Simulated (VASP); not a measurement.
# BaCa (Fm-3m) in VASP: reference runs

Aim: a first look at BaCa with PBE, on the cell as given.

Everything below comes from runs of VASP 6.6.1. Logs are shortened: lines on timing, memory, paths and dates and some standing lists are left out, and cuts for length are marked.

## (1) The structure

Symmetry: Fm-3m, No. 225, cubic system. The conventional cell has a = 6.533 Å, b = 6.533 Å, c = 6.533 Å, α = 90.00°, β = 90.00°, γ = 90.00°. Around Ba (site symmetry m-3m) lie 6 Ca at 3.27 Å. Ca (site symmetry m-3m) is surrounded by 6 Ba at 3.27 Å.

The cell was built by a generator and needn't be a form met in nature.

## (2) Single point, PBE

Contents of INCAR:

```
SYSTEM = BaCa
ALGO     = Normal         ! electronic algorithm
EDIFF    = 1E-7           ! SCF threshold, eV
ENCUT    = 520            ! plane-wave cutoff, eV
GGA      = PE             ! functional
ISIF     = 2              ! what is computed and relaxed
ISMEAR   = -1             ! smearing method
LASPH    = .True.         ! aspherical terms in the spheres
LCHARG   = .False.        ! write CHGCAR
LREAL    = .False.        ! projectors in reciprocal space
LWAVE    = .False.        ! write WAVECAR
NBANDS   = 17             ! bands
NELM     = 100            ! most SCF steps
PREC     = Accurate       ! precision mode
SIGMA    = 0.05           ! smearing width, eV
```

Contents of KPOINTS:

```
k-points
0
Gamma
  7 7 7
  0 0 0
```

Contents of POSCAR:

```
BaCa
1.0
    0.0000000000      3.2663646800      3.2663646800
    3.2663646800      0.0000000000      3.2663646800
    3.2663646800      3.2663646800      0.0000000000
Ba Ca
1 1
Direct
    0.5000000000      0.5000000000      0.5000000000
    0.0000000000      0.0000000000      0.0000000000
```

Potentials or basis: VASP PAW PBE potentials, release 64 (Ba_sv, Ca_sv).

Launch:

```sh
> cat potpaw_PBE.64/Ba_sv/POTCAR potpaw_PBE.64/Ca_sv/POTCAR > POTCAR
> mpirun -np 1 vasp_std > vasp.out
```

OUTCAR:

```text
SYSTEM = BaCa
   EDIFF = 1E-7
   ENCUT = 520
   GGA = PE
   ISIF = 2
   ISMEAR = -1
   LASPH = .True.
   LREAL = .False.
   NELM = 100
   PREC = Accurate

 ion  position               nearest neighbor table
   1  0.500  0.500  0.500-   2 3.27   2 3.27   2 3.27   2 3.27   2 3.27   2 3.27
   2  0.000  0.000  0.000-   1 3.27   1 3.27   1 3.27   1 3.27   1 3.27   1 3.27

  LATTYP: Found a face centered cubic cell.
 ALAT       =     6.5327293600

  Lattice vectors:

 A1 = (   0.0000000000,   3.2663646800,   3.2663646800)
 A2 = (   3.2663646800,   0.0000000000,   3.2663646800)
 A3 = (   3.2663646800,   3.2663646800,   0.0000000000)

Analysis of symmetry for initial positions (statically):
=====================================================================
 Subroutine PRICEL returns:
 Original cell was already a primitive cell.

 Routine SETGRP: Setting up the symmetry group for a
 face centered cubic supercell.

 Subroutine GETGRP returns: Found 48 space group operations
 (whereof 48 operations were pure point group operations)
 out of a pool of 48 trial point group operations.

The static configuration has the point symmetry O_h .

Analysis of symmetry for dynamics (positions and initial velocities):
=====================================================================
 Subroutine PRICEL returns:
 Original cell was already a primitive cell.

 Routine SETGRP: Setting up the symmetry group for a
 face centered cubic supercell.

 Subroutine GETGRP returns: Found 48 space group operations
 (whereof 48 operations were pure point group operations)
 out of a pool of 48 trial point group operations.

The dynamic configuration has the point symmetry O_h .

 Subroutine INISYM returns: Found 48 space group operations
 (whereof 48 operations are pure point group operations),
 and found     1 'primitive' translations

----------------------------------------------------------------------------------------

                                     Primitive cell

  volume of cell :      69.6986

  direct lattice vectors                    reciprocal lattice vectors
     0.000000000  3.266364680  3.266364680    -0.153075376  0.153075376  0.153075376
     3.266364680  0.000000000  3.266364680     0.153075376 -0.153075376  0.153075376
     3.266364680  3.266364680  0.000000000     0.153075376  0.153075376 -0.153075376

  length of vectors
     4.619337230  4.619337230  4.619337230     0.265134328  0.265134328  0.265134328

  position of ions in fractional coordinates (direct lattice)
     0.500000000  0.500000000  0.500000000
     0.000000000  0.000000000  0.000000000

  ion indices of the primitive-cell ions
   primitive index   ion index
                 1           1
                 2           2

----------------------------------------------------------------------------------------

 KPOINTS: k-points

Automatic generation of k-mesh.
 Grid dimensions read from file:
 generate k-points for:    7    7    7

 Generating k-lattice:

  Cartesian coordinates                     Fractional coordinates (reciprocal lattice)
    -0.021867911  0.021867911  0.021867911     0.142857143  0.000000000  0.000000000
     0.021867911 -0.021867911  0.021867911     0.000000000  0.142857143  0.000000000
     0.021867911  0.021867911 -0.021867911     0.000000000  0.000000000  0.142857143

  Length of vectors
     0.037876333  0.037876333  0.037876333

  Shift w.r.t. Gamma in fractional coordinates (k-lattice)
     0.000000000  0.000000000  0.000000000

 Subroutine IBZKPT returns following result:
 ===========================================

 Found     20 irreducible k-points:

 Following reciprocal coordinates:
            Coordinates               Weight
  0.000000  0.000000  0.000000      1.000000
  0.142857  0.000000  0.000000      8.000000
  0.285714  0.000000  0.000000      8.000000
  0.428571  0.000000  0.000000      8.000000
  0.142857  0.142857  0.000000      6.000000
  0.285714  0.142857  0.000000     24.000000
[... 12 lines left out ...]
 -0.428571  0.428571  0.142857     24.000000
 -0.285714  0.428571  0.142857     24.000000
   k-points           NKPTS =     20   k-points in BZ     NKDIM =     20   number of bands    NBANDS=     17
   number of dos      NEDOS =    301   number of ions     NIONS =      2
   total plane-waves  NPLWV =  46656
   dimension x,y,z NGX =    36 NGY =   36 NGZ =   36
   dimension x,y,z NGXF=    72 NGYF=   72 NGZF=   72
   ions per type =               1   1
   NGX,Y,Z   is equivalent  to a cutoff of  12.96, 12.96, 12.96 a.u.
   NGXF,Y,Z  is equivalent  to a cutoff of  25.91, 25.91, 25.91 a.u.
 SYSTEM =  BaCa
   PREC   = accura    normal or accurate (medium, high low for compatibility)
   ISTART =      0    job   : 0-new  1-cont  2-samecut
   ICHARG =      2    charge: 1-file 2-atom 10-const
   ISPIN  =      1    spin polarized calculation?
   LNONCOLLINEAR =      F non collinear calculations
   LSORBIT =      F    spin-orbit coupling
   LASPH  =      T    aspherical Exc in radial PAW
   ENCUT  =  520.0 eV  38.22 Ry    6.18 a.u.   8.59  8.59  8.59*2*pi/ulx,y,z
   NELM   =    100;   NELMIN=  2; NELMDL= -5     # of ELM steps
   EDIFF  = 0.1E-06   stopping-criterion for ELM
   LREAL  =      F    real-space projection
   EDIFFG = 0.1E-05   stopping-criterion for IOM
   NSW    =      0    number of steps for IOM
   IBRION =     -1    ionic relax: 0-MD 1-quasi-New 2-CG
   NFREE  =      0    steps in history (QN), initial steepest desc. (CG)
   ISIF   =      2    stress and relaxation
   ISYM   =      2    0-nonsym 1-usesym 2-fastsym
   POTIM  = 0.5000    time-step for ionic-motion
   TEBEG  =    0.0;   TEEND  =   0.0 temperature during run
   PSTRESS=    0.0 pullay stress
   NELECT =      20.0000    total number of electrons
   NUPDOWN=      -1.0000    fix difference up-down
   EMIN   =  10.00;   EMAX   =-10.00  energy-range for DOS
   EFERMI =   0.00;   METHOD = LEGACY
   ISMEAR =    -1;   SIGMA  =   0.05  broadening in eV -4-tet -1-fermi 0-gaus
   EFERMI_NEDOS =   21; number of points for ismear=-14 and -15
   IALGO  =     38    algorithm
   IMIX   =      4    mixing-type and parameters
     AMIX     =   0.40;   BMIX     =  1.00
     AMIX_MAG =   1.60;   BMIX_MAG =  1.00
  volume/ion in A,a.u.               =      34.85       235.17
  Fermi-wavevector in a.u.,A,eV,Ry     =   1.079800  2.040527 15.863971  1.165969
  Thomas-Fermi vector in A             =   2.215775
   LORBIT       =      0    0 simple, 1 ext, 2 COOP (PROOUT), +10 PAW based schemes
   GGA     = PE    functional components
   LHFCALC =     F    Hartree Fock is set to
   AEXX    =    0.0000 exact exchange contribution
   IVDW    =     0    specifies the selected vdW correction
   LEPSILON=     F    determine dielectric tensor
   LRPA    =     F    only Hartree local field effects (RPA)
 non-spin polarized calculation
  energy-cutoff  :      520.00
  volume of cell :       69.70
 maximum number of plane-waves:      1899
   NGX = 17   NGY = 17   NGZ = 17

 number of electron      20.0000001 magnetization

 Free energy of the ion-electron system (eV)
  ---------------------------------------------------
  ext. energy  EPLUGINS =         0.00000000
  ---------------------------------------------------
  free energy    TOTEN  =        -2.20535953 eV

  energy without entropy =       -2.19109145  energy(sigma->0) =       -2.19822549

 E-fermi :   3.3953     XC(G=0):  -8.9537

 val. band max:        3.3397892882   @ k =  -0.2857   0.4286   0.1429
 cond. band min:       3.4117888514   @ k =  -0.4286   0.1429   0.0000
 fundamental gap:      0.0719995632
 Fermi energy:         3.3953168894

 k-point     1 :       0.0000    0.0000    0.0000
  band No.  band energies     occupation
      1     -38.3707      2.00000
      2     -24.7957      2.00000
      3     -19.4398      2.00000
      4     -19.4398      2.00000
      5     -19.4398      2.00000
      6      -9.9485      2.00000
[... 9 lines left out ...]
     16       9.3620      0.00000
     17       9.3620      0.00000

 k-point     2 :       0.1429    0.0000    0.0000
  band No.  band energies     occupation
      1     -38.3703      2.00000
      2     -24.7939      2.00000
      3     -19.4398      2.00000
      4     -19.4398      2.00000
      5     -19.4372      2.00000
      6     -10.0381      2.00000
[... 9 lines left out ...]
     16       8.9055      0.00000
     17       8.9056      0.00000

 k-point     3 :       0.2857    0.0000    0.0000
  band No.  band energies     occupation
      1     -38.3693      2.00000
      2     -24.7899      2.00000
      3     -19.4398      2.00000
      4     -19.4398      2.00000
      5     -19.4313      2.00000
      6     -10.2293      2.00000
[... 9 lines left out ...]
     16       7.7329      0.00000
     17       7.7329      0.00000

 k-point     4 :       0.4286    0.0000    0.0000
  band No.  band energies     occupation
      1     -38.3685      2.00000
      2     -24.7867      2.00000
      3     -19.4397      2.00000
      4     -19.4397      2.00000
      5     -19.4265      2.00000
      6     -10.3739      2.00000
[... 9 lines left out ...]
     16       6.7446      0.00000
     17       6.7446      0.00000
[... 263 lines left out ...]
      1     -38.3681      2.00000
      2     -24.7752      2.00000
      3     -19.4576      2.00000
      4     -19.4519      2.00000
      5     -19.4339      2.00000
      6     -10.2883      2.00000
[... 9 lines left out ...]
     16       6.5812      0.00000
     17       7.3156      0.00000

 k-point    19 :      -0.4286    0.4286    0.1429
  band No.  band energies     occupation
      1     -38.3679      2.00000
      2     -24.7672      2.00000
      3     -19.4697      2.00000
      4     -19.4599      2.00000
      5     -19.4420      2.00000
      6     -10.2462      2.00000
[... 9 lines left out ...]
     16       7.1677      0.00000
     17       7.2503      0.00000

 k-point    20 :      -0.2857    0.4286    0.1429
  band No.  band energies     occupation
      1     -38.3678      2.00000
      2     -24.7683      2.00000
      3     -19.4697      2.00000
      4     -19.4606      2.00000
      5     -19.4351      2.00000
      6     -10.2039      2.00000
[... 9 lines left out ...]
     16       7.1110      0.00000
     17       7.2936      0.00000

------------------------ aborting loop because EDIFF is reached ----------------------------------------

  FORCE on cell =-STRESS in cart. coord.  units (eV):
  Direction    XX          YY          ZZ          XY          YZ          ZX
  --------------------------------------------------------------------------------------
  -------------------------------------------------------------------------------------
  Total        3.9668523      3.9668523      3.9668523      0.0000000      0.0000000     -0.0000000
  in kB       91.1869312     91.1869312     91.1869312      0.0000000      0.0000000     -0.0000000
  external PRESSURE =      91.1869312 kB  Pullay stress =       0.0000000 kB

 VOLUME and BASIS-vectors are now :
 -----------------------------------------------------------------------------
  energy-cutoff  :      520.00
  volume of cell :       69.70
      direct lattice vectors                 reciprocal lattice vectors
     0.000000000  3.266364680  3.266364680    -0.153075376  0.153075376  0.153075376
     3.266364680  0.000000000  3.266364680     0.153075376 -0.153075376  0.153075376
     3.266364680  3.266364680  0.000000000     0.153075376  0.153075376 -0.153075376

 POSITION                                       TOTAL-FORCE (eV/Angst)
 -----------------------------------------------------------------------------------
      3.26636      3.26636      3.26636         0.000000     -0.000000      0.000000
      0.00000      0.00000      0.00000        -0.000000      0.000000     -0.000000
 -----------------------------------------------------------------------------------
    total drift:                                0.000000      0.000000      0.000000

  FREE ENERGIE OF THE ION-ELECTRON SYSTEM (eV)
  ---------------------------------------------------
  free  energy   TOTEN  =        -2.2053595343 eV

  energy  without entropy=       -2.1910914465  energy(sigma->0) =       -2.19822549
```

Run time: 24 s. Hardware: 1 thread of Intel Xeon Platinum 8375C at 2.90GHz (Ice Lake), shared host; peak memory 0.21 GiB.

What came out:

```
Free energy            : -2.2054 eV
Pressure               : 9.1 GPa
Band gap on the k mesh : none (metal or under the smearing width)
```
